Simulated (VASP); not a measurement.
VASP runs on ZnO (space group P6_3mc) share one base input (PBE0 hybrid, plane waves, VASP's PBE PAW potentials (set 64)) and change the settings named in each case.

POSCAR:
```
ZnO
1.0
  3.2622780000   0.0000000000   0.0000000000
 -1.6311390000   2.8252150000   0.0000000000
  0.0000000000   0.0000000000   5.2622700000
Zn O
2 2
Cart
  1.6311406311   0.9417373916   2.6342397393
 -0.0000016311   1.8834776084   0.0031047393
  1.6311406311   0.9417373916   4.6293241644
 -0.0000016311   1.8834776084   1.9981891644
```

INCAR:
```
# general
SYSTEM    =  ZnO
PREC      =  Accurate
ENCUT     =  400   # plane-wave cut-off (eV)
LREAL     =  .False.   # projection in real space or not
LASPH     =  .True.   # aspherical one-centre terms
ISYM      =  3

# electronic loop
EDIFF     =  1E-6   # SCF stop (eV)
NELM      =  100
ALGO      =  Normal
LMAXMIX   =  4   # l cut-off of mixed one-centre charges

# smearing
ISMEAR    =  0   # Gaussian
SIGMA     =  0.01   # width (eV)

# functional
GGA       =  PE   # PBE
LHFCALC   =  .True.
AEXX      =  0.25
HFRCUT    =  -1
PRECFOCK  =  Fast

# ions
ISIF      =  2   # forces and stress, cell fixed

# output
LWAVE     =  .False.
LCHARG    =  .False.
```

### KPOINTS
```
Automatic
0
G
 6 6 3
0 0 0
```

POTCAR, in this order: Zn O (PBE.64 set). Program: vasp_std.

```tsv
change	E(σ→0) (eV/atom)	pressure (GPa)
base run	-5.9763	-5.48
AEXX removed, HFRCUT removed, ISYM removed, LHFCALC removed, PRECFOCK removed	-4.4695	-1.38
HFRCUT removed, HFSCREEN = 0.2	-5.7005	-5.23
KPOINTS 4×4×2 Γ-centred mesh	-5.9748	-5.52
KPOINTS 5×5×3 Γ-centred mesh	-5.9757	-5.49
ENCUT = 320	-6.0404	-21.74
ENCUT = 240	-6.1799	-85.34
KPOINTS 3×3×2 Γ-centred mesh shifted by (0.5, 0.5, 0.5)	-6.0204	-8.29
```
Energies of different potentials or functionals have different zeros. The pressures include Pulay stress from the finite plane-wave basis: the large negative values at 320 and 240 eV come from the low cutoff, not from the crystal, and the base run at 400 eV isn't free of it either. The shifted 3×3×2 mesh breaks the hexagonal symmetry, so its departure from the Γ-centred meshes is an artefact of the mesh.

Left out are runs that ran out of time, are held back, or changed the cell or the kind of run, fixed moments of cells without a moment, rows past the twelfth, gaps on odd meshes, pressures of charged cells and columns that move by less than the noise.

The structure comes from a computed database's ZnO entry; how it stands against other phases isn't given here. The cell was not relaxed at this level, its lattice was scaled by up to 2.5 %.
